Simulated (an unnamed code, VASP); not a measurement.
## Cross-check of Mo (Mo(110), 5 layers) between VASP and the unnamed code

One calculation is typed for both programs; each brings its own data sets. How far apart do they land? Of the first pair: The structure shown is the start of the unnamed-code relaxation below; VASP solves that cell, so the two are compared at the walk's first step.

Main program and level: unnamed code; plane waves, with VASP 6.6.1 beside it; PBE.

### Step 1. Set-up

The cell holds 5 atoms: 5 Mo. Cell: a = 2.728 Å, b = 2.728 Å, c = 24.910 Å, α = 90.0°, β = 90.0°, γ = 70.5°. Vacuum lies along c.

### Step 2. The unnamed code: relaxation, PBE

The unnamed code runs on its default PAW (the set named soft_2) files.

The two programs are compared at the cell with which this relaxation starts, whose forces are those of its first step.

The input, input.yaml:

```yaml
crystal:
  lattice:
    - [2.2273863607, -1.575, 0.0]
    - [2.2273863607, 1.575, 0.0]
    - [0.0, 0.0, 24.909545443]
  atoms:
    - { symbol: Mo, position: [0.0, 0.0, 0.3211620227] }
    - { symbol: Mo, position: [0.5, 0.5, 0.4105810114] }
    - { symbol: Mo, position: [0.0, 0.0, 0.5] }
    - { symbol: Mo, position: [0.5, 0.5, 0.5894189886] }
    - { symbol: Mo, position: [0.0, 0.0, 0.6788379773] }
kpoints:
  mp_grid: { grid: [10, 10, 1] }
hamiltonian:
  xc: pbe
scf:
  occupations: { method: fermi_dirac, width: 0.1 }
  convergence: { dr2_threshold: 1.0e-08 }
efield:
  axis: 3
  dipole_correction: true
  ramp_position: 0.97
  ramp_width: 0.04
relax:
  f_tol: 0.01
  constraints: [{ sites: [0, 1, 2] }]
output:
  write_potential: true
  write_density: true
  volumetric_format: npy
```

Started as:

```sh
dft run input.yaml --threads 4 --pin off --max-ram 8192MiB --backend cpu --events-out ev --progress --plain --runs-dir out
```

Numbers of over 12 decimals in the logs are rounded to 6 here.

The program printed:

```text
Engine: dft, aarch64-unknown-linux-gnu
Pseudopotentials: kind: paw
Pseudopotential: Mo, paw, valence charge 14, recommended cutoff 420 eV (normal), Mo.paw
Functional definition: PBE
  parameter kappa = 0.804
  parameter beta = 0.066725
  exchange = pbe_x(kappa = kappa, mu = beta*pi^2/3)
  correlation = pbe_c(beta = beta)
Crystal: 5 atoms, lattice volume = 174.772 Å³
Basis set: ecut = 420 eV, 3465 PW (Γ), exchange–correlation on 40×40×360 points (8 copies of the dense FFT grid, shifted against one another)
Bands: 42, of which v1, the nominal top of the filled ones, is band 35 counted from 1 (34 counted from 0)
Symmetry: 4 space group operations
k-points: 31 of 100
Non-local potential: Mo, projectors of the file, l = 0: 3, l = 1: 2, l = 2: 2, l = 3: 1
PAW form: soft (Blöchl's): semilocal exchange-correlation on the pseudo side does not see the compensation charge
PAW one-centre angular grid: Mo, 590 points (default); XC on 64 Gauss nodes
Initial density: superposition of atomic densities (neutral atoms: chi_scale 0, normalization atom), corrected by the library's trained network
Initial wavefunctions: pseudopotential atomic-orbital guess
Functional: x = pbe(κ = 0.804, μ = 0.219515), c = pbe(β = 0.066725)
SCF iter   1: F=—  HF=-24777.648033 eV  |F-HF|=—  |Δ(HF+E_count)|=         —  Δρ=3.84e-3  dr2=1.55e-1  ethr=1.77e-3  p=0.001 e·Å  D=6.04e-4 V/Å  ΔV_dip=-0.02 eV  dr2_dipole=9.54e-4  V_vac-E_F(+/−)=4.85/4.87 eV  ⟨swp⟩=9.0  Hψ=13549  notcnv=0  defer=4
efield: sawtooth ramp at fractional position 0.9700 (set: `efield.ramp_position`, or a place that a band, a saddle search or an elastic batch's reference lends), width 0.0400; the density the first Hamiltonian is built on has a dipole p = 0.001 e·Å; the dipole correction subtracts the counter field D = 6.04e-4 V/Å, which shifts the + side's vacuum level by -0.02 eV against the − side's; the planar-averaged density in the ramp window peaks in size at 4.8e-5 e/Å³
automatic band count: the SCF goes on with 49 bands, as 42 were too few: the levels above may hold too much charge
preconditioner: auto → LDOS  [metal: Δε(μ)=0.036 eV  Ē_g=5.046 eV  σ=0.100 eV  W_gap=0.09  n_scr=18 (ndim 8)  ℏωp=15.4 eV  f_vac=0.486  D(μ)=4.87/eV (n_scr^D=16)  β→1.0]
SCF iter   2: F=—  HF=-24777.645816 eV  |F-HF|=—  |Δ(HF+E_count)|=   2.22e-3  Δρ=1.71e-3  dr2=1.63e-2  ethr=2.21e-4  p=0.000 e·Å  D=1.29e-5 V/Å  ΔV_dip=-0.00 eV  dr2_dipole=2.16e-6  V_vac-E_F(+/−)=4.67/4.68 eV  ⟨swp⟩=1.9  Hψ=2065  notcnv=0  defer=12
SCF iter   3: F=—  HF=-24777.643630 eV  |F-HF|=—  |Δ(HF+E_count)|=   2.19e-3  Δρ=5.00e-4  dr2=1.54e-3  ethr=2.33e-5  p=0.000 e·Å  D=5.05e-5 V/Å  ΔV_dip=-0.00 eV  dr2_dipole=1.73e-6  V_vac-E_F(+/−)=4.70/4.70 eV  ⟨swp⟩=2.4  Hψ=2361  notcnv=0  defer=12
SCF iter   4: F=—  HF=-24777.643438 eV  |F-HF|=—  |Δ(HF+E_count)|=   1.92e-4  Δρ=1.13e-4  dr2=3.26e-5  ethr=2.19e-6  p=0.000 e·Å  D=2.42e-5 V/Å  ΔV_dip=-0.00 eV  dr2_dipole=2.92e-7  V_vac-E_F(+/−)=4.68/4.68 eV  ⟨swp⟩=2.4  Hψ=2163  notcnv=0  defer=12
SCF iter   5: F=—  HF=-24777.643451 eV  |F-HF|=—  |Δ(HF+E_count)|=   1.29e-5  Δρ=3.91e-5  dr2=7.96e-6  ethr=4.66e-8  p=0.000 e·Å  D=1.01e-5 V/Å  ΔV_dip=-0.00 eV  dr2_dipole=1.22e-8  V_vac-E_F(+/−)=4.67/4.67 eV  ⟨swp⟩=3.1  Hψ=2630  notcnv=0  defer=12
SCF iter   6: F=—  HF=-24777.643540 eV  |F-HF|=—  |Δ(HF+E_count)|=   8.89e-5  Δρ=1.85e-5  dr2=1.61e-6  ethr=1.14e-8  p=0.000 e·Å  D=4.40e-6 V/Å  ΔV_dip=-0.00 eV  dr2_dipole=6.43e-10  V_vac-E_F(+/−)=4.67/4.67 eV  ⟨swp⟩=2.1  Hψ=1881  notcnv=0  defer=12
SCF iter   7: F=—  HF=-24777.643540 eV  |F-HF|=—  |Δ(HF+E_count)|=   3.34e-7  Δρ=4.44e-6  dr2=1.06e-7  ethr=2.29e-9  p=0.000 e·Å  D=1.69e-6 V/Å  ΔV_dip=-0.00 eV  dr2_dipole=1.82e-10  V_vac-E_F(+/−)=4.67/4.67 eV  ⟨swp⟩=2.1  Hψ=1902  notcnv=0  defer=11
SCF iter   8: F=-24777.643540 eV  HF=-24777.643540 eV  |F-HF|=1.96e-9  |Δ(HF+E_count)|=   3.98e-8  Δρ=1.42e-6  dr2=5.62e-9  ethr=1.43e-11  p=0.000 e·Å  D=1.26e-6 V/Å  ΔV_dip=-0.00 eV  dr2_dipole=1.64e-11  V_vac-E_F(+/−)=4.67/4.67 eV  ⟨swp⟩=10.9  Hψ=10534  notcnv=0
SCF 1 converged in 8 iterations: F = -24777.643540 eV  dr2 = 5.62e-9
  greatest PAW one-centre occupation: 0.998 electrons in one spin orbital (limit 2), on the Mo atom at site 0 (counted from 0), in its partial waves of l = 0
relax step   1: F+E_penalty+E_count = -24777.64354019 eV  Δ(F+E_penalty+E_count) = +0.000e0 eV  max|allowed force component| = 6.287e-1 eV/Å  Δτ_max = 0.0000 Å  (8 SCF iters, accepted)
Bands: 49, of which v1, the nominal top of the filled ones, is band 35 counted from 1 (34 counted from 0)
Initial density: handed on by an earlier stage of this run
Initial wavefunctions: those handed on with the density
iter 1 solved again at ethr=4.22e-4 eV; its pass at ethr=3.10e-3 eV (dr2=2.96e-1 eV) is discarded
[...]
SCF iter   1: F=—  HF=-24777.666843 eV  |F-HF|=—  |Δ(HF+E_count)|=         —  Δρ=5.42e-4  dr2=2.10e-3  ethr=1.93e-5  p=0.005 e·Å  D=4.94e-3 V/Å  ΔV_dip=-0.12 eV  dr2_dipole=4.01e-4  V_vac-E_F(+/−)=4.53/4.66 eV  ⟨swp⟩=2.1  Hψ=2691  notcnv=0  defer=20
efield: sawtooth ramp at fractional position 0.9700 (set: `efield.ramp_position`, or a place that a band, a saddle search or an elastic batch's reference lends), width 0.0400; the density the first Hamiltonian is built on has a dipole p = 0.005 e·Å; the dipole correction subtracts the counter field D = 4.94e-3 V/Å, which shifts the + side's vacuum level by -0.12 eV against the − side's; the planar-averaged density in the ramp window peaks in size at 2.8e-6 e/Å³
preconditioner: auto → LDOS  [metal: Δε(μ)=0.038 eV  Ē_g=5.068 eV  σ=0.100 eV  W_gap=0.09  n_scr=18 (ndim 8)  ℏωp=15.4 eV  f_vac=0.489  D(μ)=4.67/eV (n_scr^D=16)  β→1.0]
SCF iter   2: F=—  HF=-24777.666760 eV  |F-HF|=—  |Δ(HF+E_count)|=   8.31e-5  Δρ=2.25e-4  dr2=2.81e-4  ethr=3.01e-6  p=0.004 e·Å  D=4.43e-3 V/Å  ΔV_dip=-0.11 eV  dr2_dipole=1.64e-6  V_vac-E_F(+/−)=4.55/4.66 eV  ⟨swp⟩=2.0  Hψ=2121  notcnv=0  defer=20
SCF iter   3: F=—  HF=-24777.666749 eV  |F-HF|=—  |Δ(HF+E_count)|=   1.08e-5  Δρ=1.23e-4  dr2=8.92e-5  ethr=4.01e-7  p=0.004 e·Å  D=4.56e-3 V/Å  ΔV_dip=-0.11 eV  dr2_dipole=2.87e-7  V_vac-E_F(+/−)=4.55/4.66 eV  ⟨swp⟩=2.9  Hψ=2892  notcnv=0  defer=20
SCF iter   4: F=—  HF=-24777.666733 eV  |F-HF|=—  |Δ(HF+E_count)|=   1.59e-5  Δρ=2.73e-5  dr2=4.22e-6  ethr=1.27e-7  p=0.004 e·Å  D=4.47e-3 V/Å  ΔV_dip=-0.11 eV  dr2_dipole=6.74e-9  V_vac-E_F(+/−)=4.55/4.66 eV  ⟨swp⟩=2.0  Hψ=2001  notcnv=0  defer=20
SCF iter   5: F=—  HF=-24777.666818 eV  |F-HF|=—  |Δ(HF+E_count)|=   8.41e-5  Δρ=7.22e-6  dr2=3.01e-7  ethr=6.03e-9  p=0.004 e·Å  D=4.42e-3 V/Å  ΔV_dip=-0.11 eV  dr2_dipole=1.56e-10  V_vac-E_F(+/−)=4.55/4.66 eV  ⟨swp⟩=2.3  Hψ=2324  notcnv=0  defer=20
SCF iter   6: F=—  HF=-24777.666818 eV  |F-HF|=—  |Δ(HF+E_count)|=   3.51e-8  Δρ=2.84e-6  dr2=4.99e-8  ethr=4.30e-10  p=0.004 e·Å  D=4.39e-3 V/Å  ΔV_dip=-0.11 eV  dr2_dipole=5.35e-10  V_vac-E_F(+/−)=4.55/4.66 eV  ⟨swp⟩=2.3  Hψ=2275  notcnv=0  defer=20
SCF iter   7: F=-24777.666818 eV  HF=-24777.666818 eV  |F-HF|=4.61e-9  |Δ(HF+E_count)|=   6.82e-9  Δρ=1.07e-6  dr2=3.11e-9  ethr=1.43e-11  p=0.004 e·Å  D=4.38e-3 V/Å  ΔV_dip=-0.11 eV  dr2_dipole=5.92e-11  V_vac-E_F(+/−)=4.55/4.66 eV  ⟨swp⟩=10.5  Hψ=10070  notcnv=0
SCF 4 converged in 7 iterations: F = -24777.666818 eV  dr2 = 3.11e-9
relax step   4: F+E_penalty+E_count = -24777.66681758 eV  Δ(F+E_penalty+E_count) = -5.287e-4 eV  max|allowed force component| = 2.859e-3 eV/Å  Δτ_max = 0.0066 Å  (7 SCF iters, accepted)
NSCF: frozen V_eff on 31 k-points
the band table was solved once a step of the walk had ended and its energy, with any forces and stress, was formed, with the checks that follow a solve (7209 applications of the Hamiltonian). They found nothing against the state; the energy, forces and stress were not computed again (output.eigenvalues in the input reference)
WARN: The output density's exchange-correlation potential varies sharply where the density is thin. Do not read a vacuum level from v_tot or v_xc, or from such a field of the output density. On a cell that repeats whose density bears no net charge and no dipole along the vacuum's axis use v_es (v_loc + v_h of the components); under efield.dipole_correction with no amplitude use v_es + v_field, which holds any externa [...]
SCF converged after 7 iterations
Free energy (F): -24777.666818 eV
Harris-Foulkes:  -24777.666818 eV  (|F-HF|=4.61e-9)
Internal energy: -24777.512466 eV  (E = F + TS)
E sigma→0 (E₀):  -24777.589642 eV
Entropy (-TS):   -0.154352 eV (-30.870 meV/atom)
Fermi energy:    6.989808 eV
Dipole field:    D = 0.004367 V/Å  (p = 0.004218 e·Å, saw-weighted, corrected)
Work function:   Φ+ = 4.5514 eV   Φ− = 4.6602 eV
Levels:          The Fermi level and band energies are counted from a zero that moves with the ramp; work functions are not
--- Per-component energies (eV) ---
  E_band       = -1255.740326
  E_kinetic    = 2200.029876
  E_local      = -86223.628439  (includes V_loc(G=0)·N_el)
  E_nonlocal   = 715.782875
  E_hartree    = 41956.463855
  E_xc         = -914.180733
  E_vxc        = -1140.578484  (∫ρ·V_xc dr)
  E_paw        = -16006.623038  (= ΣΔE_a)
  E_vpaw       = -720.205860  (= ΣTr[D̂ρ^β])
  E_aug_tail   = 0.000213  (compensation charges beyond the density's cutoff)
  E_efield     = 0.000009  (sawtooth field / dipole correction)
  E_vefield    = -0.074350  (∫n·V_field dr)
  E_ewald      = 33494.642917
  E_smearing   = -0.154352  (= −TS)
  E_closure    = 0.000000  (closes the sum)
  Σ components = -24777.666818   (vs F -24777.666818, Δ=0.00e0)
--- Forces (eV/Å), atoms counted from 1 ---
  atom   1  Mo     0.00000000     0.00000000     0.51374043
  atom   2  Mo     0.00000000    -0.00000000    -0.64640865
  atom   3  Mo     0.00000000     0.00000000     0.13379332
  atom   4  Mo     0.00000000    -0.00000000    -0.00285925
  atom   5  Mo     0.00000000     0.00000000     0.00171537
  max |Σ_I F_I| component: 1.88e-5 eV/Å
--- Band table (eV; the first three rows and the last of 31) ---
  k-point 0: bands = [... 31 lower, 5.5621, 5.6829, 5.8933, 6.1246, 6.7742, 7.3749, 8.0691, 8.2137, ... 10 higher]
  k-point 1: bands = [... 31 lower, 5.4353, 5.6602, 5.8557, 6.2474, 6.7591, 7.2149, 7.3609, 7.9298, ... 10 higher]
  k-point 2: bands = [... 31 lower, 5.1888, 5.4031, 5.8736, 6.0600, 6.8278, 7.0530, 7.8515, 7.9144, ... 10 higher]
  k-point 30: bands = [... 31 lower, 6.5216, 7.4967, 7.6265, 7.7726, 8.3583, 8.4980, 8.7624, 9.4814, ... 10 higher]
--- Relaxed structure (4 steps of the walk, 3 accepted, 0 SCFs on fresh bases) ---
  F+E_penalty+E_count = -24777.66681758 eV   max|allowed force component| = 2.859e-3 eV/Å
  atoms:
    - { symbol: Mo, position: [0.0, 0.0, 0.321162] }
    - { symbol: Mo, position: [0.500000, 0.500000, 0.410581] }
    - { symbol: Mo, position: [0.0, 0.0, 0.500000] }
    - { symbol: Mo, position: [0.500000, 0.500000, 0.590519] }
    - { symbol: Mo, position: [9.943958081981428e-19, -9.943958081981428e-19, 0.676573] }
```

It took 20 s on 4 threads of Arm Neoverse V2, shared host; peak memory 0.59 GiB.

### Step 3. VASP: single point, PBE, start cell, pair 1

The same cell, functional, mesh and smearing now go to VASP, with its own data sets.

Lines of VASP's logs that name or quote its potential files are left out.

The input, INCAR:

```
SYSTEM = Mo
PREC = Accurate
ENCUT = 400
EDIFF = 1E-06
NELM = 120
ISMEAR = -1
SIGMA = 0.1
LREAL = .FALSE.
ALGO = Normal
GGA = PE
NBANDS = 43
LASPH = .TRUE.
LORBIT = 11
LWAVE = .FALSE.
LCHARG = .FALSE.
ISIF = 2
LDIPOL = .TRUE.
IDIPOL = 3
DIPOL = 0.5 0.5 0.5
LVHAR = .TRUE.
GGA_COMPAT = .FALSE.
NELMDL = -8
KPAR = 2
```

The input, POSCAR:

```
Mo
1.0
    2.2273863607     -1.5750000000      0.0000000000
    2.2273863607      1.5750000000      0.0000000000
    0.0000000000      0.0000000000     24.9095454430
Mo
5
Direct
    0.0000000000      0.0000000000      0.3211620227
    0.5000000000      0.5000000000      0.4105809969
    0.0000000000      0.0000000000      0.4999999911
    0.5000000000      0.5000000000      0.5894189853
    0.0000000000      0.0000000000      0.6788379595
```

The input, KPOINTS:

```
Automatic mesh
0
Gamma
10 10 1
0 0 0
```

Potentials, in the order of the species: Mo_sv (PBE family, release 64).

Started as:

```sh
mpirun -np 2 vasp_std
```

The program printed:

```text
[banner, memory and clock lines left out]
running    2 mpi-ranks, on    1 nodes
 distrk:  each k-point on    1 cores,    2 groups
 distr:  one band on    1 cores,    1 groups

 POSCAR found type information on POSCAR Mo
 POSCAR found :  1 types and       5 ions
 LDA part: xc-table for (Slater+PW92), standard interpolation
 POSCAR, INCAR and KPOINTS ok, starting setup
 FFT: planning ... GRIDC
 FFT: planning ... GRID_SOFT
 FFT: planning ... GRID
 WAVECAR not read
 entering main loop
       N       E                     dE             d eps       ncg     rms          rms(c)
DAV:   1     0.668781134940E+03    0.66878E+03   -0.41743E+04  3506   0.126E+03
DAV:   2    -0.325864131612E+02   -0.70137E+03   -0.68674E+03  3051   0.431E+02
DAV:   3    -0.554734887989E+02   -0.22887E+02   -0.22265E+02  3648   0.673E+01
DAV:   4    -0.561020277245E+02   -0.62854E+00   -0.61587E+00  3404   0.900E+00
DAV:   5    -0.561305785156E+02   -0.28551E-01   -0.27749E-01  3776   0.149E+00
DAV:   6    -0.561323693107E+02   -0.17908E-02   -0.16204E-02  3508   0.240E-01
DAV:   7    -0.561327683827E+02   -0.39907E-03   -0.38036E-03  3547   0.450E-02
DAV:   8    -0.561328716585E+02   -0.10328E-03   -0.10166E-03  2700   0.100E-02    0.295E+01
DAV:   9    -0.567991739887E+02   -0.66630E+00   -0.40193E+01  3625   0.286E+01    0.144E+01
DAV:  10    -0.792294507043E+02   -0.22430E+02   -0.22994E+02  4004   0.475E+01    0.339E+01
DAV:  11    -0.520375271702E+02    0.27192E+02   -0.15745E+02  3625   0.270E+01    0.566E+00
DAV:  12    -0.523001114384E+02   -0.26258E+00   -0.98185E+00  3613   0.103E+01    0.385E+00
DAV:  13    -0.523249780169E+02   -0.24867E-01   -0.41949E-01  3558   0.303E+00    0.352E+00
DAV:  14    -0.522646402212E+02    0.60338E-01   -0.17168E-01  3328   0.240E+00    0.250E+00
[...]
DAV:  23    -0.522298720910E+02   -0.14907E-04   -0.10379E-05  2622   0.106E-02    0.431E-03
DAV:  24    -0.522298891110E+02   -0.17020E-04   -0.50837E-06  2527   0.106E-02    0.516E-03
DAV:  25    -0.522299062872E+02   -0.17176E-04   -0.13273E-06  1810   0.358E-03    0.198E-03
DAV:  26    -0.522299248566E+02   -0.18569E-04   -0.13612E-06  1898   0.611E-03    0.214E-03
DAV:  27    -0.522299304896E+02   -0.56330E-05   -0.30632E-07  1611   0.339E-03    0.469E-04
DAV:  28    -0.522299329375E+02   -0.24480E-05   -0.13383E-07  1611   0.120E-03    0.352E-04
DAV:  29    -0.522299340089E+02   -0.10714E-05   -0.69312E-08  1565   0.668E-04    0.342E-04
DAV:  30    -0.522299341883E+02   -0.17943E-06   -0.18188E-08  1516   0.394E-04
   1 F= -.52229934E+02 E0= -.52151019E+02  d E =-.157830E+00
```

Hardware: 2 MPI ranks of AMD EPYC 7R43 (Zen 3), shared host.

[end of part 1 of 2]

[Lines on the potential files, build, host, timing and source positions are cut from VASP's logs without a mark.]

[Logs are printed without paths, hosts, clocks, repeated set-up lines and the standing remarks that a program may print on its own settings, such as how far it seeks lower states.]

[Hosts, paths, dates, database ids (printed as entryN), source tags and the programs' standing remarks are cut or masked in the printed files.]

[VASP runs that did not converge can be left out without a line of their own.]
